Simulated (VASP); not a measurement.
Calculation: PBE GGA with D4 dispersion, VASP's PBE PAW potentials (set 64) (plane waves; VASP).

Input for VASP

**INCAR**
```
# general
SYSTEM   =  Yb
PREC     =  Accurate
ENCUT    =  520
LREAL    =  .FALSE.
LASPH    =  .TRUE.   # aspherical one-centre terms
ICHARG   =  11   # fixed density

# electronic loop
EDIFF    =  1E-7
NELM     =  100
ALGO     =  Normal   # blocked Davidson
LMAXMIX  =  6

# smearing
ISMEAR   =  0
SIGMA    =  0.05   # width (eV)

# functional
GGA      =  PE   # PBE
IVDW     =  13   # D4

# output
LWAVE    =  .FALSE.
LCHARG   =  .FALSE.
LORBIT   =  11   # lm-projected
```

File KPOINTS:
```
k-points along high-symmetry lines
15
Line-mode
Reciprocal
  0.000000   0.000000   0.000000 ! GAMMA
  0.500000   0.000000   0.500000 ! X

  0.500000   0.000000   0.500000 ! X
  0.625000   0.250000   0.625000 ! U

  0.375000   0.375000   0.750000 ! K
  0.000000   0.000000   0.000000 ! GAMMA

  0.000000   0.000000   0.000000 ! GAMMA
  0.500000   0.500000   0.500000 ! L

  0.500000   0.500000   0.500000 ! L
  0.500000   0.250000   0.750000 ! W

  0.500000   0.250000   0.750000 ! W
  0.500000   0.000000   0.500000 ! X
```

**POSCAR**
```
Yb
1
    0.0000000000     2.6687230626     2.6687230626
    2.6687230626     0.0000000000     2.6687230626
    2.6687230626     2.6687230626     0.0000000000
Yb
1
Direct
  0.0000000000   0.0000000000   0.0000000000
```

POTCAR, in this order: Yb_2 (PBE.64 set). Program: vasp_std. Read from the step before: CHGCAR.

The resulting files:

File OSZICAR:
```
       N       E                     dE             d eps       ncg     rms          rms(c)
DAV:   1     0.274604594454E+01    0.27460E+01   -0.44288E+03  1456   0.862E+02
DAV:   2    -0.175119115928E+01   -0.44972E+01   -0.44696E+01  1664   0.500E+01
DAV:   3    -0.178523575556E+01   -0.34045E-01   -0.33930E-01  2016   0.489E+00
DAV:   4    -0.178532124405E+01   -0.85488E-04   -0.85482E-04  2024   0.194E-01
DAV:   5    -0.178532133450E+01   -0.90450E-07   -0.90444E-07  1968   0.500E-03
DAV:   6    -0.178532133466E+01   -0.15689E-09   -0.64458E-10  1952   0.150E-04
   1 F= -.19665145E+01 E0= -.19654112E+01  d E =-.220667E-02
```

### OUTCAR
```
 val. band max:        1.6222786158   @ k =   0.5000   0.3214   0.6786

 cond. band min:       1.6407113868   @ k =   0.5000   0.3393   0.6607



 k-point     1 :       0.0000    0.0000    0.0000
  band No.  band energies     occupation
      1     -21.4105      2.00000
      2     -21.4105      2.00000
      3     -21.4105      2.00000
      4      -3.4196      2.00000
      5       4.7006      0.00000
      6       4.7006      0.00000
      7       4.7006      0.00000
      8       6.8102      0.00000

 k-point     2 :       0.0357    0.0000    0.0357
  band No.  band energies     occupation
      1     -21.4145      2.00000
      2     -21.4119      2.00000
      3     -21.4119      2.00000
      4      -3.3814      2.00000
      5       4.6375      0.00000
      6       4.7195      0.00000
      7       4.7195      0.00000
      8       6.7320      0.00000

 k-point     3 :       0.0714    0.0000    0.0714
  band No.  band energies     occupation
      1     -21.4262      2.00000
      2     -21.4162      2.00000
      3     -21.4162      2.00000
      4      -3.2673      2.00000
      5       4.4621      0.00000
      6       4.7763      0.00000
      7       4.7763      0.00000
      8       6.5067      0.00000

 k-point     4 :       0.1071    0.0000    0.1071
  band No.  band energies     occupation
      1     -21.4450      2.00000
      2     -21.4230      2.00000
      3     -21.4230      2.00000
      4      -3.0798      2.00000
      5       4.2073      0.00000
      6       4.8717      0.00000
      7       4.8717      0.00000
      8       6.1603      0.00000

 k-point     5 :       0.1429    0.0000    0.1429
  band No.  band energies     occupation
      1     -21.4696      2.00000
      2     -21.4320      2.00000
      3     -21.4320      2.00000
      4      -2.8227      2.00000
      5       3.9083      0.00000
      6       5.0067      0.00000
      7       5.0067      0.00000
      8       5.7312      0.00000
...
```

The 4f electrons are frozen in the core of the lanthanide potential, so the 4f levels are missing from the bands. In divalent Yb this shell is full and carries no moment. The 0.018 eV between the printed band edges is no evidence of a real gap: the edges lie at neighbouring points of a coarsely sampled line, the rest of the zone isn't covered, and spin–orbit coupling is left out. Fcc Yb is a metal at ambient conditions. The density is held fixed in this step, so its total energy and stress have no physical meaning.

The crystal is elemental Yb in the fcc structure. It was relaxed first, which changed the volume by -8 %.
